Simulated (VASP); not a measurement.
A convergence study with VASP on PbTiO₃ (space group Pm-3m): one setting is varied, all else stays as given below, so the limit is that of these other settings. Each run relaxes cell and ions from the cell shown. The basis is that of the starting cell, so low cut-offs carry a Pulay error.

```yaml
crystal:
  lattice:
    - [3.98985, 0.00000, 0.00000]
    - [0.00000, 3.98985, 0.00000]
    - [0.00000, 0.00000, 3.98985]
  atoms:
    - { symbol: Ti, position: [0.50000, 0.50000, 0.50000] }
    - { symbol: Pb, position: [0.00000, 0.00000, 0.00000] }
    - { symbol: O, position: [0.50000, 0.00000, 0.50000] }
    - { symbol: O, position: [0.00000, 0.50000, 0.50000] }
    - { symbol: O, position: [0.50000, 0.50000, 0.00000] }
```

Calculation: PBE GGA, VASP's PBE PAW potentials (set 64) (plane waves; VASP). The tightest run used: 800 eV cut-off, 6×6×6 Γ-centred mesh, Fermi-Dirac smearing of 0.020 eV, potentials Ti_sv Pb_d O.

Unless said otherwise, spin-orbit coupling is left out, though it shifts the bands of the heavy elements here. Gaps are read on the run's mesh, which can miss a band edge.

Q: The settings run are ENCUT = 240; ENCUT = 280; ENCUT = 340; ENCUT = 400; ENCUT = 480; ENCUT = 600; ENCUT = 800. From which on does the relaxed volume stay within 0.1 Å³/atom of the tightest run?

A: From ENCUT = 480 on: it is off by 0.019 there and by no more than 0.1 in any finer run, while ENCUT = 400 is off by 0.264.
| setting | relaxed volume (Å³/atom) | E (eV/atom) | gap on the mesh (eV) | plane waves | difference judged (Å³/atom) |
|---|---|---|---|---|---|
| ENCUT = 240 | 10.096 | -8.6592 | 1.233 | 554 | 2.409 |
| ENCUT = 280 | 10.817 | -7.9547 | 1.355 | 691 | 1.688 |
| ENCUT = 340 | 11.700 | -7.6396 | 1.556 | 922 | 0.805 |
| ENCUT = 400 | 12.241 | -7.5628 | 1.622 | 1189 | 0.264 |
| ENCUT = 480 | 12.486 | -7.5449 | 1.641 | 1568 | 0.019 |
| ENCUT = 600 | 12.491 | -7.5455 | 1.642 | 2176 | 0.014 |
| ENCUT = 800 | 12.505 | -7.5479 | 1.644 | 3292 | 0.000 |

Left out are rungs that failed or repeat a setting and relaxations that didn't move; long series are thinned to 24 rows.

The structure is a typed PbTiO3 crystal (space group no. 221).
